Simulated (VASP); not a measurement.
Data:

```xyz
2
Lattice="1.3300 -2.3036 0.0000 1.3300 2.3036 0.0000 0.0000 0.0000 4.9500" Properties=species:S:1:pos:R:3 pbc="T T T"
Zn     1.3300     0.7679     1.2375
Zn     1.3300    -0.7679     3.7125
```

These are rev-vdW-DF2, VASP's PBE PAW potentials (set 64) (plane waves; VASP) values and carry that method's errors. Numerical set-up: 520 eV cut-off, 14×14×7 Γ-centred mesh, first-order Methfessel-Paxton smearing of 0.10 eV, potentials Zn.

Energy and stress use the plane-wave basis of the starting cell.

Question: The ions, cell shape and volume are relaxed. Predict the relaxed structure.

Answer: 
```xyz
2
Lattice="1.3283 -2.3006 0.0000 1.3283 2.3006 0.0000 0.0000 0.0000 4.8360" Properties=species:S:1:pos:R:3 pbc="T T T"
Zn     1.3283     0.7669     1.2090
Zn     1.3283    -0.7669     3.6270
```
Space group P6_3/mmc (194), at a tolerance of 0.03 Å.

Question: How do energy and volume change from the first to the last step?

Answer: The energy (σ→0) changes by -3.3 meV/atom and the volume by -2.6 %, in 9 ionic steps.

| step | E(σ→0) (eV) | max force (eV/Å) | pressure (GPa) | volume (Å³) |
|---|---|---|---|---|
| 1 | 3.2415 | 0.000 | -1.33 | 30.33 |
| 2 | 3.2377 | 0.000 | -0.05 | 29.78 |
| 3 | 3.2374 | 0.000 | 0.03 | 29.68 |
| 4 | 3.2373 | 0.000 | 0.59 | 29.48 |
| 5 | 3.2373 | 0.000 | 0.33 | 29.57 |
| 6 | 3.2353 | 0.000 | 0.51 | 29.41 |
| 7 | 3.2353 | 0.000 | 0.68 | 29.39 |
| 8 | 3.2351 | 0.000 | -0.22 | 29.67 |
| 9 | 3.2350 | 0.000 | 0.04 | 29.56 |

The compound is Zn in the hcp structure. This run relaxes it. Symmetry was kept, so distortions that lower it aren't found.
